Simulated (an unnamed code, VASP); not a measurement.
## AlN in two plane-wave programs

One calculation is typed for both programs; each brings its own data sets. How far apart do they land? The cell is generated by rule, not measured, and may not be a known phase. The structure shown is the end of the unnamed-code relaxation below.

Program: the unnamed code. Level of theory: plane waves, with VASP 6.6.1 beside it; r2SCAN. Results are calculated unless marked as measured.

The structure was built from a prototype and need not be the compound's stable phase.

**1. The starting structure**

The structure is tetragonal, space group I4/mmm (No. 139). Conventional cell: a = 2.878 Å, b = 2.878 Å, c = 4.013 Å, α = 90.00°, β = 90.00°, γ = 90.00°. Nearest to N lie 6 Al at 2.01 to 2.04 Å. Al has 6 N at 2.01 to 2.04 Å nearest. Farther neighbours and most contacts between anions are not listed.

**2. The unnamed code: relaxation, r2SCAN**

The unnamed code runs on its default PAW (the set named soft_2) files.

This run makes the geometry at which the two programs are then compared.

Contents of input.yaml:

```yaml
crystal:
  lattice:
    - [2.878, 0.0, 0.0]
    - [0.0, 2.878, 0.0]
    - [0.0, 0.0, 4.0699253572]
  atoms:
    - { symbol: "N", position: [0.0, 0.0, 0.0] }
    - { symbol: Al, position: [0.5, 0.5, 0.0] }
    - { symbol: "N", position: [0.5, 0.5, 0.5] }
    - { symbol: Al, position: [0.0, 0.0, 0.5] }
kpoints:
  mp_grid: { grid: [8, 8, 6] }
scf:
  occupations: { method: fixed }
  max_iter: 120
hamiltonian:
  xc: r2scan
output: {}
relax:
  f_tol: 0.01
  max_steps: 40
  cell: { fix: [a, b, angles] }
```

Command:

```
$ dft run input.yaml --threads 4 --pin off --max-ram 8192MiB --backend cpu --events-out ev --progress --plain --runs-dir out
```

Numbers of over 12 decimals in the logs are rounded to 6 here.

The program printed:

```text
Engine: dft, aarch64-unknown-linux-gnu
Pseudopotentials: kind: paw
Pseudopotential: N, paw, valence charge 5, recommended cutoff 500 eV (meta_gga), N.paw
Pseudopotential: Al, paw, valence charge 3, recommended cutoff 500 eV (meta_gga), Al.paw
Functional definition: r2SCAN
  parameter k0 = 0.174
  parameter k1 = 0.065
  parameter a1 = 4.9479
  exchange = r2scan_x(k0 = k0, k1 = k1, a1 = a1)
  correlation = r2scan_c
Crystal: 4 atoms, lattice volume = 33.711 Å³
Basis set: ecut = 500 eV, 855 PW (Γ), exchange–correlation on 96×96×120 points (64 copies of the dense FFT grid, shifted against one another)
Bands: 12, of which v1, the nominal top of the filled ones, is band 8 counted from 1 (7 counted from 0)
Symmetry: 32 space group operations
Space group: I4/mmm (ITA 139), of the structure as read, at distance tolerance 3.2e-5 Å
k-points: 60 of 384
Non-local potential: N, projectors of the file, l = 0: 2, l = 1: 2, l = 2: 1
Non-local potential: Al, projectors of the file, l = 0: 2, l = 1: 2, l = 2: 1
PAW form: soft (Blöchl's): semilocal exchange-correlation on the pseudo side does not see the compensation charge
PAW frozen core: N, regenerated for the run's functional (the file was generated under x = pbe(κ = 0.804, μ = 0.219515), c = pbe(β = 0.066725))
PAW frozen core: Al, regenerated for the run's functional (the file was generated under x = pbe(κ = 0.804, μ = 0.219515), c = pbe(β = 0.066725))
PAW one-centre angular grid: N, 302 points (default); XC on 160 Gauss nodes
PAW one-centre angular grid: Al, 302 points (default); XC on 160 Gauss nodes
Initial density: superposition of atomic densities (neutral atoms: chi_scale 0, normalization atom), corrected by the library's trained network
Initial wavefunctions: pseudopotential atomic-orbital guess
Functional: x = r2scan, c = r2scan; τ floored in thin density (d = 2e-4 eV/Å³)
SCF iter   1: F=—  HF=-1856.021650 eV  |F-HF|=—  |Δ(HF+E_count)|=         —  Δρ=7.61e-3  dr2=2.03e-2  dr2_τ=3.14e-1  ethr=1.77e-3  ⟨swp⟩=5.3  Hψ=4026  notcnv=0  defer=97
preconditioner: auto → none  [insulator: Δε(μ)=5.256 eV  Ē_g=15.583 eV  n_scr=6 (ndim 8)  ℏωp=25.6 eV  f_vac=0.000  ε∞_Penn≈3.7]
SCF iter   2: F=—  HF=-1856.280003 eV  |F-HF|=—  |Δ(HF+E_count)|=   2.58e-1  Δρ=5.43e-3  dr2=6.06e-3  dr2_τ=2.14e-4  ethr=1.27e-4  ⟨swp⟩=3.0  Hψ=1918  notcnv=0  defer=115
SCF iter   3: F=—  HF=-1856.281090 eV  |F-HF|=—  |Δ(HF+E_count)|=   1.09e-3  Δρ=9.13e-4  dr2=2.92e-4  dr2_τ=1.70e-5  ethr=3.79e-5  ⟨swp⟩=2.5  Hψ=1302  notcnv=0  defer=120
SCF iter   4: F=—  HF=-1856.281114 eV  |F-HF|=—  |Δ(HF+E_count)|=   2.33e-5  Δρ=3.53e-4  dr2=4.70e-5  dr2_τ=4.58e-6  ethr=1.83e-6  ⟨swp⟩=2.0  Hψ=1321  notcnv=0  defer=120
SCF iter   5: F=—  HF=-1856.281113 eV  |F-HF|=—  |Δ(HF+E_count)|=   1.01e-6  Δρ=9.14e-5  dr2=3.09e-6  dr2_τ=5.01e-8  ethr=2.93e-7  ⟨swp⟩=2.7  Hψ=1161  notcnv=0  defer=44
SCF iter   6: F=—  HF=-1856.281113 eV  |F-HF|=—  |Δ(HF+E_count)|=   7.20e-9  Δρ=1.79e-5  dr2=1.20e-7  dr2_τ=1.46e-9  ethr=1.93e-8  ⟨swp⟩=2.6  Hψ=1145  notcnv=0  defer=50
SCF iter   7: F=-1856.281113 eV  HF=-1856.281113 eV  |F-HF|=3.09e-11  |Δ(HF+E_count)|=  8.53e-10  Δρ=1.20e-6  dr2=4.98e-10  dr2_τ=1.59e-11  ethr=6.25e-10  ⟨swp⟩=4.0  Hψ=2266  notcnv=0
SCF 1 converged in 7 iterations: F = -1856.281113 eV  dr2 = 4.98e-10
  greatest PAW one-centre occupation: 0.790 electrons in one spin orbital (limit 2), on the N atom at site 2 (counted from 0), in its partial waves of l = 0
relax step   1: F+E_penalty+E_count = -1856.28111279 eV  Δ(F+E_penalty+E_count) = +0.000e0 eV  max|allowed force component| = 6.779e-30 eV/Å  Δτ_max = 0.0000 Å  P = -6.299 GPa  Ω = 33.711 Å³  fix = [a, b, alpha, beta, gamma]  reactions: a -6.300, b -6.300 GPa  (7 SCF iters, dr2 threshold 1.00e-7 eV, accepted)
[...]
relax step   2: F+E_penalty+E_count = -1856.28585584 eV  Δ(F+E_penalty+E_count) = -4.743e-3 eV  max|allowed force component| = 1.609e-30 eV/Å  Δτ_max = 0.0000 Å  P = -5.240 GPa  Ω = 33.571 Å³  energy of the carried Pulay correction = +2.285e-5 eV  fix = [a, b, alpha, beta, gamma]  reactions: a -5.592, b -5.592 GPa  (4 SCF iters, dr2 threshold 4.00e-7 eV, accepted)
[...]
relax step   3: F+E_penalty+E_count = -1856.29065198 eV  Δ(F+E_penalty+E_count) = -4.796e-3 eV  max|allowed force component| = 6.878e-30 eV/Å  Δτ_max = 0.0000 Å  P = -2.333 GPa  Ω = 33.212 Å³  energy of the carried Pulay correction = +8.221e-5 eV  fix = [a, b, alpha, beta, gamma]  reactions: a -3.712, b -3.712 GPa  (5 SCF iters, dr2 threshold 4.00e-7 eV, accepted)
[...]
relax step   4: F+E_penalty+E_count = -1856.29068539 eV  Δ(F+E_penalty+E_count) = -3.341e-5 eV  max|allowed force component| = 6.631e-30 eV/Å  Δτ_max = 0.0000 Å  P = -2.575 GPa  Ω = 33.241 Å³  energy of the carried Pulay correction = +7.744e-5 eV  fix = [a, b, alpha, beta, gamma]  reactions: a -3.865, b -3.865 GPa  (3 SCF iters, dr2 threshold 4.00e-7 eV, accepted)
[...]
relax step   5: F+E_penalty+E_count = -1856.29060607 eV  Δ(F+E_penalty+E_count) = +7.932e-5 eV  max|allowed force component| = 7.913e-30 eV/Å  Δτ_max = 0.0000 Å  P = -2.574 GPa  Ω = 33.241 Å³  fix = [a, b, alpha, beta, gamma]  reactions: a -3.863, b -3.863 GPa  stress off target by 4.67e-3 GPa on what of the cell is left free  SCF on the basis re-selected at this cell (its energy is not comparable with the rows above)  (5 SCF iters)
basis re-selected at this cell: Δ(F+E_penalty+E_count) = +7.932e-5 eV, ΔP = +0.001 GPa vs the last step (what re-selecting the basis moved, of the pressure what is left beyond the Pulay correction that the steps carried, after the strain that the cell walked since its last selection, with what the two solves' SCF thresholds leave and, on support functions, any second-order correction that the steps lacked; it is no m [...]
SCF converged after 5 iterations
Free energy (F): -1856.290606 eV
Harris-Foulkes:  -1856.290606 eV  (|F-HF|=2.05e-12)
Internal energy: -1856.290606 eV  (E = F + TS)
E sigma→0 (E₀):  -1856.290606 eV
Fermi energy:    10.991566 eV
--- Per-component energies (eV) ---
  E_band       = 69.243013
  E_kinetic    = 327.686517
  E_local      = -341.196282  (includes V_loc(G=0)·N_el)
  E_nonlocal   = 105.951705
  E_hartree    = 126.155517
  E_xc         = -200.257578
  E_vxc        = -242.082844  (∫ρ·V_xc dr)
  E_paw        = -1204.184095  (= ΣΔE_a)
  E_vpaw       = -46.337245  (= ΣTr[D̂ρ^β])
  E_aug_tail   = 0.000036  (compensation charges beyond the density's cutoff)
  E_vtau       = 12.910131  (kinetic-family band-sum trace: ∫τ·v_τ [+ j·A + Jᵃ·Aᵃ] dr)
  E_ewald      = -670.267080
  E_core_change = -0.179345  (= ΣΔE_core)
  E_smearing   = -0.000000  (= −TS)
  E_closure    = 0.000000  (closes the sum)
  Σ components = -1856.290606   (vs F -1856.290606, Δ=0.00e0)
--- Forces (eV/Å), atoms counted from 1 ---
  atom   1  N      0.00000000     0.00000000     0.00000000
  atom   2  Al    -0.00000000     0.00000000     0.00000000
  atom   3  N     -0.00000000     0.00000000     0.00000000
  atom   4  Al    -0.00000000     0.00000000     0.00000000
  max |Σ_I F_I| component: 6.21e-30 eV/Å
--- Stress (GPa, compression-positive) ---
       -3.863395       0.000000      -0.000000
       -0.000000      -3.863395       0.000000
       -0.000000       0.000000       0.004673
  P = ⅓ Tr σ = -2.5740 GPa (-25.740 kbar)
--- Relaxed structure (4 steps of the walk, 4 accepted, 1 SCFs on fresh bases) ---
  F+E_penalty+E_count = -1856.29060607 eV   max|allowed force component| = 7.913e-30 eV/Å   (the final SCF, on the basis selected at the relaxed cell)
  cell:  # Å, volume = 33.2407 Å³
    - [2.878, 0, 0]
    - [0, 2.878, 0]
    - [0, 0, 4.013185]
  atoms:
    - { symbol: N, position: [0, 0, 0] }
    - { symbol: Al, position: [0.500000, 0.500000, 0] }
    - { symbol: N, position: [0.500000, 0.500000, 0.5] }
    - { symbol: Al, position: [0, 0, 0.5] }
```

Elapsed: 7.3 s, on 4 threads of Arm Neoverse N1, shared host; peak memory 0.4 GiB.

**3. VASP: single point, r2SCAN**

The same cell, functional and mesh now go to VASP, with its own data sets.

Lines of VASP's logs that name or quote its potential files are left out.

Contents of INCAR:

```
SYSTEM = AlN
PREC = Accurate
ENCUT = 660
EDIFF = 1E-06
NELM = 120
ISMEAR = 0
SIGMA = 0.01
LREAL = .FALSE.
ALGO = Normal
METAGGA = R2SCAN
LASPH = .TRUE.
NBANDS = 14
LORBIT = 11
LWAVE = .FALSE.
LCHARG = .FALSE.
ISIF = 2
GGA_COMPAT = .FALSE.
EFERMI = MIDGAP
LMIXTAU = .TRUE.
```

Contents of POSCAR:

```
AlN
1.0
    2.8780000000      0.0000000000      0.0000000000
    0.0000000000      2.8780000000      0.0000000000
    0.0000000000      0.0000000000      4.0131845362
N Al
2 2
Direct
    0.0000000000      0.0000000000      0.0000000000
    0.5000000000      0.5000000000      0.5000000000
    0.5000000000      0.5000000000      0.0000000000
    0.0000000000      0.0000000000      0.5000000000
```

Contents of KPOINTS:

```
Automatic mesh
0
Gamma
8 8 6
0 0 0
```

The projector-augmented-wave data sets are N and Al (PBE family, release 64).

Command:

```
$ mpirun -np 1 vasp_std
```

The program printed:

```text
[banner, memory and clock lines left out]
running    1 mpi-ranks, on    1 nodes
 distrk:  each k-point on    1 cores,    1 groups
 distr:  one band on    1 cores,    1 groups

 POSCAR found type information on POSCAR N Al
 POSCAR found :  2 types and       4 ions
|                                                                             |
|               ----> ADVICE to this user running VASP <----                  |
|                                                                             |
|     You enforced a specific xc type in the INCAR file but a different       |
|     [... a line on the potential file left out ...]
|     I HOPE YOU KNOW WHAT YOU ARE DOING!                                     |
|                                                                             |

 LDA part: xc-table for (None), standard interpolation
 POSCAR, INCAR and KPOINTS ok, starting setup
 FFT: planning ... GRIDC
 FFT: planning ... GRID_SOFT
 FFT: planning ... GRID
 WAVECAR not read
 entering main loop
       N       E                     dE             d eps       ncg     rms          rms(c)
DAV:   1     0.395559271459E+02    0.39556E+02   -0.91115E+03  1680   0.133E+03
DAV:   2    -0.413152648841E+02   -0.80871E+02   -0.72746E+02  2400   0.250E+02
DAV:   3    -0.450796503444E+02   -0.37644E+01   -0.37408E+01  2298   0.559E+01
DAV:   4    -0.451069671673E+02   -0.27317E-01   -0.27306E-01  1902   0.558E+00
DAV:   5    -0.451072846495E+02   -0.31748E-03   -0.31747E-03  2232   0.628E-01    0.111E+01
DAV:   6    -0.372895180477E+02    0.78178E+01   -0.71678E+00  2136   0.220E+01    0.494E+00
DAV:   7    -0.375489897565E+02   -0.25947E+00   -0.11862E+00  1818   0.100E+01    0.279E+00
DAV:   8    -0.390821264245E+02   -0.15331E+01   -0.77829E-01  1830   0.106E+01    0.201E+00
DAV:   9    -0.376826816579E+02    0.13994E+01   -0.60686E-01  1704   0.972E+00    0.525E-01
DAV:  10    -0.377847942440E+02   -0.10211E+00   -0.53959E-02  1986   0.253E+00    0.535E-01
DAV:  11    -0.377799117252E+02    0.48825E-02   -0.21794E-03  2094   0.462E-01    0.536E-01
DAV:  12    -0.377820223647E+02   -0.21106E-02   -0.39913E-04  2004   0.183E-01    0.439E-01
DAV:  13    -0.377841866760E+02   -0.21643E-02   -0.18345E-02  2112   0.136E+00    0.349E-01
DAV:  14    -0.377846451199E+02   -0.45844E-03   -0.10080E-03  1854   0.365E-01    0.391E-01
DAV:  15    -0.377845012914E+02    0.14383E-03   -0.11590E-04  2028   0.103E-01    0.271E-01
DAV:  16    -0.377843918042E+02    0.10949E-03   -0.34774E-04  2082   0.162E-01    0.344E-02
DAV:  17    -0.377843699371E+02    0.21867E-04   -0.22442E-05  1914   0.527E-02    0.347E-02
DAV:  18    -0.377844237911E+02   -0.53854E-04   -0.17528E-05  1932   0.436E-02    0.213E-02
DAV:  19    -0.377844351244E+02   -0.11333E-04   -0.27007E-06  1736   0.231E-02    0.107E-02
DAV:  20    -0.377844369225E+02   -0.17981E-05   -0.67264E-07  1002   0.108E-02    0.770E-03
DAV:  21    -0.377844381617E+02   -0.12392E-05   -0.10732E-07   912   0.350E-03    0.453E-03
DAV:  22    -0.377844383686E+02   -0.20691E-06   -0.30088E-08   906   0.246E-03
   1 F= -.37784438E+02 E0= -.37784438E+02  d E =0.000000E+00
```

Hardware: 1 MPI rank of Intel Xeon Platinum 8259CL at 2.50GHz (Skylake/Cascade Lake), shared host.

OUTCAR, selected parts (step 3):

```text
ion  position               nearest neighbor table
   1  0.000  0.000  0.000-   4 2.01   4 2.01   3 2.04   3 2.04   3 2.04   3 2.04
   2  0.500  0.500  0.500-   3 2.01   3 2.01   4 2.04   4 2.04   4 2.04   4 2.04
   3  0.500  0.500  0.000-   2 2.01   2 2.01   1 2.04   1 2.04   1 2.04   1 2.04   4 2.86   4 2.86
                             4 2.86   4 2.86   4 2.86   4 2.86   4 2.86   4 2.86
   4  0.000  0.000  0.500-   1 2.01   1 2.01   2 2.04   2 2.04   2 2.04   2 2.04   3 2.86   3 2.86
                             3 2.86   3 2.86   3 2.86   3 2.86   3 2.86   3 2.86

  LATTYP: Found a simple tetragonal cell.
 ALAT       =     2.8780000000
 C/A-ratio  =     1.3944352106

 Subroutine GETGRP returns: Found 16 space group operations
 (whereof 16 operations were pure point group operations)

The static configuration has the point symmetry D_4h.

 Found     60 irreducible k-points:

   k-points           NKPTS =     60   k-points in BZ     NKDIM =     60   number of bands    NBANDS=     14

   dimension x,y,z NGX =    24 NGY =   24 NGZ =   36
   dimension x,y,z NGXF=    48 NGYF=   48 NGZF=   72

   ENCUT  =  660.0 eV  48.51 Ry    6.96 a.u.   6.03  6.03  8.41*2*pi/ulx,y,z

   NELECT =      16.0000    total number of electrons

 k-points in reciprocal lattice and weights: Automatic mesh
   0.00000000  0.00000000  0.00000000       0.003
   0.12500000  0.00000000  0.00000000       0.010
   0.25000000  0.00000000  0.00000000       0.010
   0.37500000  0.00000000  0.00000000       0.010
   0.50000000  0.00000000  0.00000000       0.005
   0.12500000  0.12500000  0.00000000       0.010
   0.25000000  0.12500000  0.00000000       0.021
   0.37500000  0.12500000  0.00000000       0.021
   0.50000000  0.12500000  0.00000000       0.010
[...]
0.50000000  0.37500000  0.50000000       0.010
   0.50000000  0.50000000  0.50000000       0.003

 average (electrostatic) potential at core
       1 -59.8198       2 -59.8198       3 -72.2607       4 -72.2607

 E-fermi :  12.3880

 k-point     1 :       0.0000    0.0000    0.0000
  band No.  band energies     occupation
    ...
      4       6.7482      2.00000
      5       6.7482      2.00000
      6       9.6269      2.00000
      7       9.7342      2.00000
      8       9.7342      2.00000
      9      15.0418      0.00000
     10      15.6009      0.00000
     11      16.1266      0.00000
     12      22.5277      0.00000
     13      22.5277      0.00000
    ...

 k-point     2 :       0.1250    0.0000    0.0000
  band No.  band energies     occupation
    ...
      4       5.7835      2.00000
      5       6.8811      2.00000
      6       8.7743      2.00000
      7       9.3070      2.00000
      8       9.6721      2.00000
      9      15.4721      0.00000
     10      16.8210      0.00000
     11      16.8823      0.00000
     12      21.6236      0.00000
     13      22.8168      0.00000
    ...

 k-point     3 :       0.2500    0.0000    0.0000
  band No.  band energies     occupation
    ...
      4       4.1989      2.00000
      5       6.8771      2.00000
      6       7.2607      2.00000
      7       8.3686      2.00000
      8       9.4590      2.00000
      9      16.2665      0.00000
     10      18.0408      0.00000
     11      19.7143      0.00000
     12      20.6426      0.00000
     13      23.0945      0.00000
    ...

  Total       -0.9522139     -0.9522139     -0.1261847      0.0000000     -0.0000000      0.0000000
  in kB      -45.8959512    -45.8959512     -6.0820033      0.0000000     -0.0000000      0.0000000
  external PRESSURE =     -32.6246353 kB  Pullay stress =       0.0000000 kB

  energy-cutoff  :      660.00
  volume of cell :       33.24
      direct lattice vectors                 reciprocal lattice vectors
     2.878000000  0.000000000  0.000000000     0.347463516  0.000000000  0.000000000
     0.000000000  2.878000000  0.000000000     0.000000000  0.347463516  0.000000000
     0.000000000  0.000000000  4.013184536     0.000000000  0.000000000  0.249178674

 POSITION                                       TOTAL-FORCE (eV/Angst)
 -----------------------------------------------------------------------------------
      0.00000      0.00000      0.00000         0.000000     -0.000000      0.000000
      1.43900      1.43900      2.00659         0.000000      0.000000     -0.000000
      1.43900      1.43900      0.00000        -0.000000      0.000000      0.000000
      0.00000      0.00000      2.00659         0.000000     -0.000000      0.000000
 -----------------------------------------------------------------------------------
    total drift:                                0.000000      0.000000     -0.000000

  FREE ENERGIE OF THE ION-ELECTRON SYSTEM (eV)
  ---------------------------------------------------
  free  energy   TOTEN  =       -37.7844383686 eV

  energy  without entropy=      -37.7844383686  energy(sigma->0) =      -37.78443837

 total charge
# of ion       s       p       d       tot
------------------------------------------
    1        1.224   2.679   0.000   3.903
    2        1.224   2.679   0.000   3.903
    3        0.309   0.404   0.000   0.713
    4        0.309   0.404   0.000   0.713
--------------------------------------------------
tot          3.065   6.167   0.000   9.232

[... 3 further parts left out ...]
```

The run ends at a pressure of -3.26 GPa.

**4. Side by side**

Known differences besides the potentials themselves: VASP keeps PBE cores, the unnamed code makes them for the functional; fixed occupations in the unnamed code, narrow Gaussian smearing in VASP; the cutoff is 500 eV in the unnamed code and 660 eV in VASP; the unnamed code's pressure holds a Pulay correction, VASP's none. Total energies have different zeros and are not compared.

Both answers:

```csv
quantity,unnamed code,VASP,difference
pressure (GPa),-2.57,-3.26,+0.69
gap on the k mesh (eV),5.303,5.308,-0.004
```

A gap on the mesh is an upper bound, since the band edges may lie between its points.

**5. What came out**

- difference in gap on the k mesh (single point, r2SCAN): -0.0043 eV
- difference in pressure (single point, r2SCAN): 0.69 GPa

The difference in pressure is 0.69 GPa (single point, r2SCAN), within the 1 GPa picked in this series as the mark of a large difference. Such differences can come from data sets, numerical settings and the points named under the comparisons, not from the functional's error against experiment.

[Lines on the potential files, build, host, timing and source positions are cut from VASP's logs without a mark.]

[Logs are printed without paths, hosts, clocks, repeated set-up lines and the standing remarks that a program may print on its own settings, such as how far it seeks lower states.]

[Hosts, paths, dates, database ids (printed as entryN), source tags and the programs' standing remarks are cut or masked in the printed files.]

[VASP runs that did not converge can be left out without a line of their own.]
